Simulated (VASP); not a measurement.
Computed with PBEsol GGA, VASP's PBE PAW potentials (set 64) (plane waves; VASP 6.6.1).

VASP input:

File POSCAR:
```
ZnSiP2
1
   -2.6806219510     2.6806219510     5.2149728911
    2.6806219510    -2.6806219510     5.2149728911
    2.6806219510     2.6806219510    -5.2149728911
Zn Si P
2 2 4
Direct
  1.0000000000   1.0000000000   1.0000000000
  0.7500000000   0.2500000000   0.5000000000
  0.5000000000   0.5000000000   1.0000000000
  0.2500000000   0.7500000000   0.5000000000
  0.8750000000   0.8599581875   0.4849581875
  0.1400418125   0.6250000000   0.0150418125
  0.3750000000   0.3900418125   0.5150418125
  0.6099581875   0.1250000000   0.9849581875
```

INCAR:
```
! general
SYSTEM  = ZnSiP2
PREC    = Accurate
ENCUT   = 400
LREAL   = F
LASPH   = T
NBANDS  = 93

! electronic loop
EDIFF   = 1E-7   ! SCF stop (eV)
NELM    = 100   ! most electronic steps
ALGO    = Normal   ! blocked Davidson
LMAXMIX = 4   ! l cut-off of mixed one-centre charges

! smearing
ISMEAR  = 0
SIGMA   = 0.01   ! width (eV)

! functional
GGA     = PS   ! PBEsol

! output
LWAVE   = F
LCHARG  = F
NEDOS   = 1001   ! DOS grid

! other
LOPTICS = T
CSHIFT  = 0.1
```

KPOINTS:
```
Automatic mesh
0
Gamma
11 11 11
0 0 0
```

POTCAR, in this order: Zn Si P (PBE.64 set). Program: vasp_std.

Output

OSZICAR:
```
       N       E                     dE             d eps       ncg     rms          rms(c)
DAV:   1     0.292336571548E+03    0.29234E+03   -0.14165E+04 23524   0.475E+02
DAV:   2    -0.160810174621E+00   -0.29250E+03   -0.25807E+03 24156   0.144E+02
DAV:   3    -0.404948043625E+02   -0.40334E+02   -0.38102E+02 27233   0.516E+01
DAV:   4    -0.416763983443E+02   -0.11816E+01   -0.11764E+01 27536   0.903E+00
DAV:   5    -0.416838042875E+02   -0.74059E-02   -0.74045E-02 27832   0.745E-01    0.119E+01
DAV:   6    -0.404505464732E+02    0.12333E+01   -0.11203E+00 32945   0.201E+01    0.830E+00
DAV:   7    -0.402671087534E+02    0.18344E+00   -0.53237E-01 33267   0.455E+00    0.374E+00
DAV:   8    -0.402349782380E+02    0.32131E-01   -0.70837E-02 35352   0.187E+00    0.710E-01
DAV:   9    -0.402343864547E+02    0.59178E-03   -0.16649E-02 26499   0.300E-01    0.226E-01
DAV:  10    -0.402344751237E+02   -0.88669E-04   -0.75824E-04 29392   0.124E-01    0.115E-01
DAV:  11    -0.402345229892E+02   -0.47865E-04   -0.11266E-04 27723   0.317E-02    0.481E-02
DAV:  12    -0.402345589137E+02   -0.35925E-04   -0.29575E-05 25816   0.156E-02    0.142E-02
DAV:  13    -0.402345583225E+02    0.59122E-06   -0.14999E-06 29339   0.774E-03    0.789E-03
DAV:  14    -0.402345585450E+02   -0.22246E-06   -0.72542E-07 26632   0.186E-03    0.166E-03
DAV:  15    -0.402345586095E+02   -0.64585E-07   -0.32941E-08 15528   0.145E-03
   1 F= -.40234559E+02 E0= -.40234559E+02  d E =-.773866E-26
 imaginary and real dielectric function
```

### OUTCAR
```
------------------------ aborting loop because EDIFF is reached ----------------------------------------
  FORCE on cell =-STRESS in cart. coord.  units (eV):
  Direction    XX          YY          ZZ          XY          YZ          ZX
  --------------------------------------------------------------------------------------
  Total       -0.1548742     -0.1548742      0.0258095      0.0000000     -0.0000000      0.0000000
  in kB       -1.6554132     -1.6554132      0.2758721      0.0000000     -0.0000000      0.0000000
  external PRESSURE =      -1.0116515 kB  Pullay stress =       0.0000000 kB
  volume of cell :      149.89
      direct lattice vectors                 reciprocal lattice vectors
    -2.680621951  2.680621951  5.214972891     0.000000000  0.186523877  0.095877775
     2.680621951 -2.680621951  5.214972891     0.186523877  0.000000000  0.095877775
     2.680621951  2.680621951 -5.214972891     0.186523877  0.186523877  0.000000000
 POSITION                                       TOTAL-FORCE (eV/Angst)
 -----------------------------------------------------------------------------------
      0.00000      0.00000      0.00000        -0.000000     -0.000000     -0.000000
     -0.00000      2.68062      2.60749        -0.000000     -0.000000      0.000000
      0.00000      0.00000      5.21497        -0.000000     -0.000000     -0.000000
      2.68062     -0.00000      2.60749        -0.000000     -0.000000     -0.000000
      1.25967      1.34031      6.51872         0.011695     -0.000000      0.000000
      1.34031     -1.25967      3.91123        -0.000000     -0.011695      0.000000
      1.42095      1.34031      1.30374        -0.011695     -0.000000      0.000000
      1.34031      3.94029     -1.30374        -0.000000      0.011695      0.000000
 -----------------------------------------------------------------------------------
    total drift:                                0.000011      0.000011      0.000000
  FREE ENERGIE OF THE ION-ELECTRON SYSTEM (eV)
  ---------------------------------------------------
  free  energy   TOTEN  =       -40.2345586095 eV

  energy  without entropy=      -40.2345586095  energy(sigma->0) =      -40.23455861

 plasma frequency squared (from intraband transitions) (eV^2)
  --------------------------------------------------------------------------------------
       0.000       0.000       0.000
       0.000       0.000       0.000
       0.000       0.000       0.000

 plasma frequency squared (from interband transitions, int dw w eps(2)(w)) (eV^2)
  --------------------------------------------------------------------------------------
     292.554       0.000       0.000       0.000      -0.000       0.000
       0.000      -0.000     292.554       0.000       0.000       0.000
      -0.000      -0.000       0.000      -0.000     292.512       0.000
```
(Selected blocks of OUTCAR.)

The dielectric response may not be converged in the k-mesh; for small gaps it tends to come out too large.

The compound is ZnSiP2 in the chalcopyrite structure. It was relaxed first.
